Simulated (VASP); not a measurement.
Input of a VASP 6.6.1 run:

INCAR

```
ALGO = Fast ; EDIFF = 1E-4
EDIFFG = -0.08 ; ENCUT = 520
GGA = PE ; IBRION = 2
ISIF = 3 ; ISMEAR = 0
KPAR = 2 ; LASPH = T
LCHARG = F ; LREAL = F
LWAVE = F ; NELM = 60
NSW = 24 ; PREC = Normal
SIGMA = 0.15
```

KPOINTS

```
k-points
0
Gamma
  6 6 6
```

Contents of POSCAR:

```
Ta2SiN2
1.0
   -1.5718811600      1.5718811600      6.2056944500
    1.5718811600     -1.5718811600      6.2056944500
    1.5718811600      1.5718811600     -6.2056944500
Ta Si N
2 1 2
Direct
    0.6776834100      0.6776834100      0.0000000000
    0.3223165900      0.3223165900      0.0000000000
    0.0000000000      0.0000000000      0.0000000000
    0.8504635700      0.8504635700      0.0000000000
    0.1495364300      0.1495364300      0.0000000000
```

Potentials or basis: VASP PAW PBE potentials, release 64 (Ta_pv, Si, N).

Launch:

```console
$ cat potpaw_PBE.64/Ta_pv/POTCAR potpaw_PBE.64/Si/POTCAR potpaw_PBE.64/N/POTCAR > POTCAR
$ mpirun -np 2 vasp_std > vasp.out
```

Question: Predict the relaxed volume.

Answer: 13.09 Å³/atom.

Question: What does it give for the space group after relaxing (to 0.05 Å)?

Answer: I4/mmm (No. 139).

Question: Predict the relaxed cell.

Answer: a = 7.514 Å, b = 7.514 Å, c = 7.514 Å, α = 156.86°, β = 156.86°, γ = 32.96°.

Final structure:
```cif
data_structure
_symmetry_space_group_name_H-M 'P 1'
_symmetry_Int_Tables_number 1
_cell_length_a 7.5140
_cell_length_b 7.5140
_cell_length_c 7.5140
_cell_angle_alpha 156.859
_cell_angle_beta 156.859
_cell_angle_gamma 32.957
_cell_volume 65.47
loop_
_atom_site_label
_atom_site_type_symbol
_atom_site_fract_x
_atom_site_fract_y
_atom_site_fract_z
_atom_site_occupancy
Ta1 Ta 0.67816 0.67816 0.00000 1
Ta2 Ta 0.32184 0.32184 0.00000 1
Si1 Si 0.00000 0.00000 0.00000 1
N1 N 0.83770 0.83770 0.00000 1
N2 N 0.16230 0.16230 0.00000 1
```

Caveat: the k mesh is coarse (spacing up to 0.47 Å⁻¹), so the values aren't converged. The run has no spin-orbit coupling, so splittings on Ta are missing.

The PBE cell relaxation behind this (5 atoms in its input) took 6.3 min on 2 MPI ranks of Intel Xeon Platinum 8259CL (Skylake/Cascade Lake). The host was shared, so the time is rough.
